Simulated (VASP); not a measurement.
## YSb (distorted rocksalt), PBE single-point calculation: the unnamed code's output and VASP's

```
Y Sb
1.0
     0.04650    3.01120    2.99730
     3.15860   -0.06990    3.11370
     3.13760    3.10660   -0.04890
Y Sb
1 1
Direct
  0.94830 0.95850 0.03540
  0.52260 0.45140 0.46730
```

The unnamed code printed

```
SCF 1 converged in 6 iterations: F = -10335.282125 eV  dr2 = 2.30e-8
  greatest PAW one-centre occupation: 0.995 electrons in one spin orbital (limit 2), on the Sb atom at site 1 (counted from 0), in its partial waves of l = 2
SCF converged after 6 iterations
Free energy (F): -10335.282125 eV
Harris-Foulkes:  -10335.282125 eV  (|F-HF|=5.46e-9)
Internal energy: -10335.281790 eV  (E = F + TS)
E sigma→0 (E₀):  -10335.281957 eV
Entropy (-TS):   -0.000335 eV (-0.168 meV/atom)
Fermi energy:    10.080081 eV
--- Per-component energies (eV) ---
  E_band       = -272.678459
  E_kinetic    = 514.088709
  E_local      = -2234.990946  (includes V_loc(G=0)·N_el)
  E_nonlocal   = 413.144291
  E_hartree    = 941.485647
  E_xc         = -312.964714
  E_vxc        = -297.030744  (∫ρ·V_xc dr)
  E_paw        = -7402.430750  (= ΣΔE_a)
  E_vpaw       = -550.866192  (= ΣTr[D̂ρ^β])
  E_aug_tail   = 0.000002  (compensation charges beyond the density's cutoff)
  E_ewald      = -2253.614027
  E_smearing   = -0.000335  (= −TS)
  E_closure    = -0.000000  (closes the sum)
  Σ components = -10335.282125   (vs F -10335.282125, Δ=0.00e0)
--- Forces (eV/Å), atoms counted from 1 ---
  atom   1  Y     -0.99171582    -0.02092258     0.99383947
  atom   2  Sb     0.99170839     0.02092754    -0.99382706
  max |Σ_I F_I| component: 1.24e-5 eV/Å
--- Stress (GPa, compression-positive) ---
        2.589426      -0.027087       0.880858
       -0.027087       0.175589       1.051789
        0.880858       1.051789       3.732004
  P = ⅓ Tr σ = 2.1657 GPa (21.657 kbar)
--- Band table (eV; the first three rows and the last of 112) ---
  k-point 0: bands = ["-32.8877", "-18.0049", "-17.9990", "-17.9694", "-17.9661", "-17.9629", "-12.8649", "-12.8595", "-12.8535", "0.1522", "9.8964", "10.0451", "10.2674", "10.9579", "11.4282", "11.8897", "12.2998"]
  k-point 1: bands = ["-32.8866", "-18.0065", "-18.0000", "-17.9690", "-17.9655", "-17.9623", "-12.8886", "-12.8588", "-12.8517", "0.4198", "8.4923", "9.2841", "9.6604", "11.2791", "11.6461", "11.7189", "13.4897"]
  k-point 2: bands = ["-32.8844", "-18.0097", "-18.0022", "-17.9682", "-17.9640", "-17.9610", "-12.9366", "-12.8555", "-12.8486", "1.0730", "6.6693", "8.4365", "8.7907", "12.0087", "12.1213", "12.4162", "14.9018"]
  k-point 111: bands = ["-32.8825", "-18.0076", "-18.0049", "-17.9658", "-17.9634", "-17.9607", "-12.9682", "-12.8629", "-12.8500", "1.5993", "5.8489", "8.1042", "8.4726", "12.5573", "12.7252", "13.0718", "13.3831"]
```

The two codes use different PAW datasets and cutoffs. VASP's cell holds 16 valence electrons and the unnamed code's 26. The unnamed code's stress includes a Pulay correction; VASP's doesn't.

Question: What does VASP give for the same cell and level of theory?

Answer: gap between bands v and c on the k mesh -0.21 eV (bands overlap: a metal); least direct gap on the k mesh 0.68 eV; pressure 2.2 GPa; largest force 1.40 eV/Å.

From OUTCAR

```
k-points           NKPTS =    112   k-points in BZ     NKDIM =    112   number of bands    NBANDS=     15

   NELECT =      16.0000    total number of electrons

   dimension x,y,z NGX =    32 NGY =   36 NGZ =   36
   dimension x,y,z NGXF=    64 NGYF=   72 NGZF=   72

  energy-cutoff  :      520.00
  volume of cell :       59.50
      direct lattice vectors                 reciprocal lattice vectors
     0.046500000  3.011200000  2.997300000    -0.162509126  0.166784592  0.168596708
     3.158600000 -0.069900000  3.113700000     0.158963988 -0.158089100  0.156356078
     3.137600000  3.106600000 -0.048900000     0.161095430  0.156675404 -0.159901215

 k-points in reciprocal lattice and weights: KPOINTS created by Atomic Simulation Env
   0.00000000  0.00000000  0.00000000       0.005
   0.16666667  0.00000000 -0.00000000       0.009
   0.33333333  0.00000000 -0.00000000       0.009
   0.50000000  0.00000000  0.00000000       0.005
   0.00000000  0.16666667  0.00000000       0.009
   0.16666667  0.16666667 -0.00000000       0.009
   0.33333333  0.16666667  0.00000000       0.009
   0.50000000  0.16666667  0.00000000       0.009
   ...

 E-fermi :   5.1970

 k-point     1 :       0.0000    0.0000    0.0000
  band No.  band energies     occupation
      1     -37.7920      2.00000
      2     -17.7683      2.00000
      3     -17.7627      2.00000
      4     -17.7539      2.00000
      5      -4.7230      2.00000
      6       5.0169      1.99975
      7       5.1682      1.61765
      8       5.3885      0.00014
      9       6.0678      0.00000
     10       6.5422      0.00000
     11       7.0072      0.00000
     12       7.4191      0.00000
     13       7.4948      0.00000
     14       8.9893      0.00000
     15      11.5701      0.00000

 k-point     2 :       0.1667    0.0000   -0.0000
  band No.  band energies     occupation
      1     -37.7905      2.00000
      2     -17.7882      2.00000
      3     -17.7665      2.00000
      4     -17.7615      2.00000
      5      -4.4300      2.00000
      6       3.8473      2.00000
      7       4.3413      2.00000
      8       4.5179      2.00000
      9       6.4233      0.00000
     10       6.5269      0.00000
     11       6.8459      0.00000
     12       8.6576      0.00000
     13       8.7233      0.00000
     14      10.6678      0.00000
     15      12.3567      0.00000

 k-point     3 :       0.3333    0.0000   -0.0000
  band No.  band energies     occupation
      1     -37.7875      2.00000
      2     -17.8409      2.00000
      3     -17.7724      2.00000
      4     -17.7645      2.00000
      5      -3.7088      2.00000
      6       1.9414      2.00000
      7       3.4233      2.00000
      8       3.5654      2.00000
      9       7.0999      0.00000
     10       7.2825      0.00000
     11       7.4063      0.00000
     12      10.1915      0.00000
     13      10.5855      0.00000
     14      10.6190      0.00000
     15      12.7770      0.00000

 k-point     4 :       0.5000    0.0000    0.0000
  band No.  band energies     occupation
      1     -37.7860      2.00000
      2     -17.8672      2.00000
      3     -17.7751      2.00000
      4     -17.7656      2.00000
      5      -3.2182      2.00000
      6       1.0166      2.00000
      7       3.0929      2.00000
      8       3.2342      2.00000
      9       7.8801      0.00000
     10       8.1011      0.00000
     11       8.1607      0.00000
     12       8.5225      0.00000
     13      10.8136      0.00000
     14      10.9322      0.00000
     15      12.4083      0.00000

 k-point     5 :       0.0000    0.1667    0.0000
  band No.  band energies     occupation
      1     -37.7908      2.00000
      2     -17.7908      2.00000
      3     -17.7657      2.00000
      4     -17.7555      2.00000
      5      -4.4543      2.00000
      6       3.5119      2.00000
      7       4.5887      2.00000
      8       4.9237      2.00000
      9       6.2573      0.00000
     10       6.6260      0.00000
     11       6.8285      0.00000
     12       8.6024      0.00000
     13       8.9149      0.00000
     14      10.3231      0.00000
     15      12.1981      0.00000

 k-point     6 :       0.1667    0.1667   -0.0000
  band No.  band energies     occupation
      1     -37.7902      2.00000
      2     -17.7851      2.00000
      3     -17.7749      2.00000
      4     -17.7646      2.00000
      5      -4.3628      2.00000
      6       3.3562      2.00000
      7       4.5605      2.00000
      8       4.7306      2.00000
      9       5.8555      0.00000
     10       6.8171      0.00000
     11       7.6959      0.00000
     12       7.8965      0.00000
     13       8.4486      0.00000
     14      11.7228      0.00000
     15      12.6019      0.00000

 ...

  Total        0.9627332      0.0751945      1.3857860     -0.0094539      0.3871274      0.3298124
  in kB       25.9230235      2.0247250     37.3143508     -0.2545605     10.4239814      8.8806911
  external PRESSURE =      21.7540331 kB  Pullay stress =       0.0000000 kB

 POSITION                                       TOTAL-FORCE (eV/Angst)
 -----------------------------------------------------------------------------------
      3.18269      2.89850      5.82509        -0.992747     -0.021404      0.993295
      2.91629      2.99381      2.94906         0.992747      0.021404     -0.993295
 -----------------------------------------------------------------------------------
    total drift:                                0.000120     -0.000011      0.000022

  FREE ENERGIE OF THE ION-ELECTRON SYSTEM (eV)
  ---------------------------------------------------
  free  energy   TOTEN  =       -12.6785423763 eV

  energy  without entropy=      -12.6781961935  energy(sigma->0) =      -12.67836928
```
